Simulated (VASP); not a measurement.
# SrMg16 in VASP: single point with LDA

Aim: the single point of SrMg16 with LDA.

Program: VASP 6.6.1. These are calculated values, not measurements. Logs are shortened: lines on timing, memory, paths and dates and some standing lists are left out, and cuts for length are marked.

**1. The cell of the first run**

The cell holds a slab with vacuum, 17 atoms: a = 6.420 Å, b = 6.420 Å, c = 28.897 Å, α = 90.00°, β = 90.00°, γ = 60.00°.

**2. Single point, LDA**

INCAR

```
PREC = Accurate ; ENCUT = 520
EDIFF = 1E-6 ; ISMEAR = -1
SIGMA = 0.1 ; LREAL = Auto
LASPH = True ; NELM = 60
ALGO = Normal ; ISIF = 2
LWAVE = False ; LCHARG = False
LDIPOL = True ; IDIPOL = 3
DIPOL = 0.5 0.5 0.462 ; NBANDS = 35
```

KPOINTS

```
regular mesh
0
Gamma
  6 6 1
```

POSCAR

```
SrMg16
1.0
    6.4199999999      0.0000000000      0.0000000000
    3.2100000000      5.5598830922      0.0000000000
    0.0000000000      0.0000000000     28.8968363829
Mg Sr
16 1
Direct
    0.3333333333      0.3333333333      0.3114527791
    0.0000000000      0.0000000000      0.4016536566
    0.3333333333      0.3333333333      0.4915197953
    0.0000000000      0.0000000000      0.5968580288
    0.3333333333      0.8333333333      0.3114527791
    0.0000000000      0.5000000000      0.4016536566
    0.3299952403      0.8350023798      0.4933004443
   -0.0011026245      0.5005513122      0.5822283996
    0.8333333333      0.3333333333      0.3114527791
    0.5000000000      0.0000000000      0.4016536566
    0.8350023798      0.3299952403      0.4933004443
    0.5005513122     -0.0011026245      0.5822283996
    0.8333333333      0.8333333333      0.3114527791
    0.5000000000      0.5000000000      0.4016536566
    0.8350023798      0.8350023798      0.4933004443
    0.5005513122      0.5005513122      0.5822283996
    0.3333333333      0.3333333333      0.6857838063
```

Potentials or basis: VASP PAW LDA potentials, release 64 (Mg, Sr_sv).

Run with:

```
> cat potpaw_LDA.64/Mg/POTCAR potpaw_LDA.64/Sr_sv/POTCAR > POTCAR
> mpirun -np 1 vasp_std > vasp.out
```

OUTCAR:

```text
PREC = Accurate
   ENCUT = 520
   EDIFF = 1E-6
   ISMEAR = -1
   LREAL = Auto
   LASPH = True
   NELM = 60
   ISIF = 2

 ion  position               nearest neighbor table
   1  0.333  0.333  0.311-   6 3.20  10 3.20  14 3.20  13 3.21  13 3.21   9 3.21   9 3.21   5 3.21
                             5 3.21
   2  0.000  0.000  0.402-   5 3.20   9 3.20  13 3.20  14 3.21  14 3.21  10 3.21  10 3.21   6 3.21
                             6 3.21   7 3.22  11 3.22  15 3.22
   3  0.333  0.333  0.492-   6 3.19  10 3.19  14 3.19  15 3.21  15 3.21  11 3.21  11 3.21   7 3.21
                             7 3.21   8 3.21  12 3.21  16 3.21
   4  0.000  0.000  0.597-  12 3.24   8 3.24  16 3.24  16 3.24  12 3.24   8 3.24   7 3.51  11 3.51
                            15 3.51
   5  0.333  0.833  0.311-   2 3.20  14 3.20  10 3.20   9 3.21   9 3.21  13 3.21  13 3.21   1 3.21
                             1 3.21
   6  0.000  0.500  0.402-   3 3.19   1 3.20  13 3.20   9 3.20  10 3.21  10 3.21  14 3.21  14 3.21
                             2 3.21   2 3.21  15 3.24  11 3.24
   7  0.330  0.835  0.493-  16 3.17  12 3.17  11 3.18  15 3.18   3 3.21   3 3.21   2 3.22  14 3.24
                            10 3.24  11 3.24  15 3.24   4 3.51
   8  0.999  0.501  0.582-  15 3.17  11 3.17  12 3.20  16 3.20   3 3.21  12 3.22  16 3.22   4 3.24
                             4 3.24  17 3.52
   9  0.833  0.333  0.311-  14 3.20   2 3.20   6 3.20   5 3.21   5 3.21   1 3.21   1 3.21  13 3.21
                            13 3.21
  10  0.500  0.000  0.402-   3 3.19  13 3.20   1 3.20   5 3.20   6 3.21   6 3.21   2 3.21   2 3.21
                            14 3.21  14 3.21  15 3.24   7 3.24
  11  0.835  0.330  0.493-  16 3.17   8 3.17   7 3.18  15 3.18   3 3.21   3 3.21   2 3.22  14 3.24
                             6 3.24   7 3.24  15 3.24   4 3.51
  12  0.501  0.999  0.582-  15 3.17   7 3.17   8 3.20  16 3.20   3 3.21   8 3.22  16 3.22   4 3.24
                             4 3.24  17 3.52
  13  0.833  0.833  0.311-  10 3.20   6 3.20   2 3.20   1 3.21   1 3.21   5 3.21   5 3.21   9 3.21
                             9 3.21
  14  0.500  0.500  0.402-   3 3.19   9 3.20   5 3.20   1 3.20   2 3.21   2 3.21   6 3.21   6 3.21
                            10 3.21  10 3.21  11 3.24   7 3.24
  15  0.835  0.835  0.493-  12 3.17   8 3.17   7 3.18  11 3.18   3 3.21   3 3.21   2 3.22  10 3.24
                             6 3.24   7 3.24  11 3.24   4 3.51
  16  0.501  0.501  0.582-  11 3.17   7 3.17   8 3.20  12 3.20   3 3.21   8 3.22  12 3.22   4 3.24
                             4 3.24  17 3.52
  17  0.333  0.333  0.686-   8 3.52  12 3.52  16 3.52

  LATTYP: Found a hexagonal cell.
 ALAT       =     6.4199999999
 C/A-ratio  =     4.5010648572

  Lattice vectors:

 A1 = (  -3.2100000000,  -5.5598830922,   0.0000000000)
 A2 = (   6.4199999999,   0.0000000000,   0.0000000000)
 A3 = (   0.0000000000,   0.0000000000,  28.8968363829)

Analysis of symmetry for initial positions (statically):
=====================================================================
 Subroutine PRICEL returns:
 Original cell was already a primitive cell.

 Routine SETGRP: Setting up the symmetry group for a
 hexagonal supercell.

 Subroutine GETGRP returns: Found  6 space group operations
 (whereof  6 operations were pure point group operations)
 out of a pool of 24 trial point group operations.

The static configuration has the point symmetry C_3v.

Analysis of symmetry for dynamics (positions and initial velocities):
=====================================================================
 Subroutine PRICEL returns:
 Original cell was already a primitive cell.

 Routine SETGRP: Setting up the symmetry group for a
 hexagonal supercell.

 Subroutine GETGRP returns: Found  6 space group operations
 (whereof  6 operations were pure point group operations)
 out of a pool of 24 trial point group operations.

The dynamic configuration has the point symmetry C_3v.

 Subroutine INISYM returns: Found  6 space group operations
 (whereof  6 operations are pure point group operations),
 and found     1 'primitive' translations

----------------------------------------------------------------------------------------

                                     Primitive cell

  volume of cell :    1031.4567

  direct lattice vectors                    reciprocal lattice vectors
     6.420000000  0.000000000  0.000000000     0.155763240 -0.089929948  0.000000000
     3.210000000  5.559883092  0.000000000     0.000000000  0.179859897  0.000000000
     0.000000000  0.000000000 28.896836383     0.000000000  0.000000000  0.034605864

  length of vectors
     6.420000000  6.420000000 28.896836383     0.179859897  0.179859897  0.034605864

  position of ions in fractional coordinates (direct lattice)
[... 56 lines left out ...]
  Shift w.r.t. Gamma in fractional coordinates (k-lattice)
     0.000000000  0.000000000  0.000000000

 Subroutine IBZKPT returns following result:
 ===========================================

 Found      7 irreducible k-points:

 Following reciprocal coordinates:
            Coordinates               Weight
  0.000000  0.000000  0.000000      1.000000
  0.166667 -0.000000  0.000000      6.000000
  0.333333  0.000000  0.000000      6.000000
  0.500000 -0.000000  0.000000      3.000000
  0.333333  0.166667  0.000000      6.000000
  0.500000  0.166667  0.000000     12.000000
 -0.333333  0.333333  0.000000      2.000000
   k-points           NKPTS =      7   k-points in BZ     NKDIM =      7   number of bands    NBANDS=     35
   number of dos      NEDOS =    301   number of ions     NIONS =     17
   total plane-waves  NPLWV = 497664
   dimension x,y,z NGX =    48 NGY =   48 NGZ =  216
   dimension x,y,z NGXF=    96 NGYF=   96 NGZF=  432
   ions per type =              16   1
   NGX,Y,Z   is equivalent  to a cutoff of  12.43, 12.43, 12.43 a.u.
   NGXF,Y,Z  is equivalent  to a cutoff of  24.86, 24.86, 24.85 a.u.
 SYSTEM =  unknown system
   PREC   = accura    normal or accurate (medium, high low for compatibility)
   ISTART =      0    job   : 0-new  1-cont  2-samecut
   ICHARG =      2    charge: 1-file 2-atom 10-const
   ISPIN  =      1    spin polarized calculation?
   LNONCOLLINEAR =      F non collinear calculations
   LSORBIT =      F    spin-orbit coupling
   LASPH  =      T    aspherical Exc in radial PAW
   ENCUT  =  520.0 eV  38.22 Ry    6.18 a.u.  11.94 11.94 53.73*2*pi/ulx,y,z
   NELM   =     60;   NELMIN=  2; NELMDL= -5     # of ELM steps
   EDIFF  = 0.1E-05   stopping-criterion for ELM
   LREAL  =      T    real-space projection
   EDIFFG = 0.1E-04   stopping-criterion for IOM
   NSW    =      0    number of steps for IOM
   IBRION =     -1    ionic relax: 0-MD 1-quasi-New 2-CG
   NFREE  =      0    steps in history (QN), initial steepest desc. (CG)
   ISIF   =      2    stress and relaxation
   ISYM   =      2    0-nonsym 1-usesym 2-fastsym
   POTIM  = 0.5000    time-step for ionic-motion
   TEBEG  =    0.0;   TEEND  =   0.0 temperature during run
   PSTRESS=    0.0 pullay stress
   NELECT =      42.0000    total number of electrons
   NUPDOWN=      -1.0000    fix difference up-down
   EMIN   =  10.00;   EMAX   =-10.00  energy-range for DOS
   EFERMI =   0.00;   METHOD = LEGACY
   ISMEAR =    -1;   SIGMA  =   0.10  broadening in eV -4-tet -1-fermi 0-gaus
   EFERMI_NEDOS =   21; number of points for ismear=-14 and -15
   IALGO  =     38    algorithm
   IMIX   =      4    mixing-type and parameters
     AMIX     =   0.40;   BMIX     =  1.00
     AMIX_MAG =   1.60;   BMIX_MAG =  1.00
  volume/ion in A,a.u.               =      60.67       409.45
  Fermi-wavevector in a.u.,A,eV,Ry     =   0.563215  1.064322  4.315921  0.317211
  Thomas-Fermi vector in A             =   1.600262
   LORBIT       =      0    0 simple, 1 ext, 2 COOP (PROOUT), +10 PAW based schemes
   GGA     = CA    functional components
   LHFCALC =     F    Hartree Fock is set to
   AEXX    =    0.0000 exact exchange contribution
   IVDW    =     0    specifies the selected vdW correction
   LEPSILON=     F    determine dielectric tensor
   LRPA    =     F    only Hartree local field effects (RPA)
 non-spin polarized calculation
  energy-cutoff  :      520.00
  volume of cell :     1031.46
 maximum number of plane-waves:     27864
   NGX = 23   NGY = 23   NGZ =107

 dipolmoment           0.000000      0.000000      0.000037 electrons x Angstroem

 number of electron      42.0000000 magnetization

 dipolmoment           0.000000      0.000000     -0.219853 electrons x Angstroem

 Free energy of the ion-electron system (eV)
  ---------------------------------------------------
  ext. energy  EPLUGINS =         0.00000000
  ---------------------------------------------------
  free energy    TOTEN  =       -27.37898140 eV

  energy without entropy =      -27.04481701  energy(sigma->0) =      -27.21189921

 E-fermi :  -0.9395     XC(G=0):  -4.3229

 val. band max:       -0.9686023438   @ k =   0.1667  -0.0000   0.0000
 cond. band min:      -0.9160331845   @ k =   0.3333   0.1667   0.0000
 fundamental gap:      0.0525691593
 Fermi energy:        -0.9394554095

 k-point     1 :       0.0000    0.0000    0.0000
  band No.  band energies     occupation
      1     -38.3652      2.00000
      2     -20.4214      2.00000
      3     -20.4214      2.00000
      4     -20.3886      2.00000
      5      -7.4709      2.00000
      6      -6.7250      2.00000
[... 241 lines left out ...]
     32       0.9857      0.00000
     33       1.0791      0.00000
 [bands above 33 left out]

------------------------ aborting loop because EDIFF is reached ----------------------------------------

 vacuum level on the upper side and lower side of the slab       (xc-potential included)        -0.716         0.409

  FORCE on cell =-STRESS in cart. coord.  units (eV):
  Direction    XX          YY          ZZ          XY          YZ          ZX
  --------------------------------------------------------------------------------------
  -------------------------------------------------------------------------------------
  Total      -10.6776986    -10.6776986     -6.1278991     -0.0000000      0.0000000     -0.0000000
  in kB      -16.5858316    -16.5858316     -9.5185589     -0.0000000      0.0000000     -0.0000000
  external PRESSURE =     -14.2300740 kB  Pullay stress =       0.0000000 kB

 VOLUME and BASIS-vectors are now :
 -----------------------------------------------------------------------------
  energy-cutoff  :      520.00
  volume of cell :     1031.46
      direct lattice vectors                 reciprocal lattice vectors
     6.420000000  0.000000000  0.000000000     0.155763240 -0.089929948  0.000000000
     3.210000000  5.559883092  0.000000000     0.000000000  0.179859897  0.000000000
     0.000000000  0.000000000 28.896836383     0.000000000  0.000000000  0.034605864

 POSITION                                       TOTAL-FORCE (eV/Angst)
 -----------------------------------------------------------------------------------
      3.21000      1.85329      9.00000        -0.000000      0.000000      0.114492
      0.00000      0.00000     11.60652        -0.000000      0.000000      0.075865
      3.21000      1.85329     14.20337        -0.000000      0.000000      0.000908
      0.00000      0.00000     17.24731        -0.000000      0.000000     -0.131767
      4.81500      4.63324      9.00000        -0.006972      0.004025      0.124402
      1.60500      2.77994     11.60652        -0.012594      0.007271      0.059246
[... 9 lines left out ...]
      4.82031      2.78301     16.82456        -0.028693     -0.016566     -0.072875
      3.21000      1.85329     19.81698        -0.000000      0.000000     -0.348047
 -----------------------------------------------------------------------------------
    total drift:                                0.000001      0.000000      0.004050

  FREE ENERGIE OF THE ION-ELECTRON SYSTEM (eV)
  ---------------------------------------------------
  free  energy   TOTEN  =       -27.3789814045 eV

  energy  without entropy=      -27.0448170141  energy(sigma->0) =      -27.21189921

 vacuum level on the upper side and lower side of the slab         1.625         2.771
```

Run time: 16 min. Hardware: 1 thread of AMD EPYC 7R43 (Zen 3), shared host; peak memory 0.73 GiB.

Results:

```
Free energy            : -27.3790 eV
Largest force          : 0.348 eV/Å
Band gap on the k mesh : zero (bands 21 and 22 overlap by 0.63 eV)
```

Forces in eV/Å, atoms in the order of the input:
```
Mg   0.000  0.000  0.114
Mg   0.000  0.000  0.076
Mg   0.000  0.000  0.001
Mg   0.000  0.000 -0.132
Mg  -0.007  0.004  0.124
Mg  -0.013  0.007  0.059
Mg   0.006 -0.004 -0.015
Mg   0.029 -0.017 -0.073
Mg   0.000 -0.008  0.124
Mg   0.000 -0.015  0.059
Mg   0.000  0.007 -0.015
Mg   0.000  0.033 -0.073
Mg   0.007  0.004  0.124
Mg   0.013  0.007  0.059
Mg  -0.006 -0.004 -0.015
Mg  -0.029 -0.017 -0.073
Sr   0.000  0.000 -0.348
```

The gap in the log of VASP goes by the Fermi energy; the results here count the filled bands.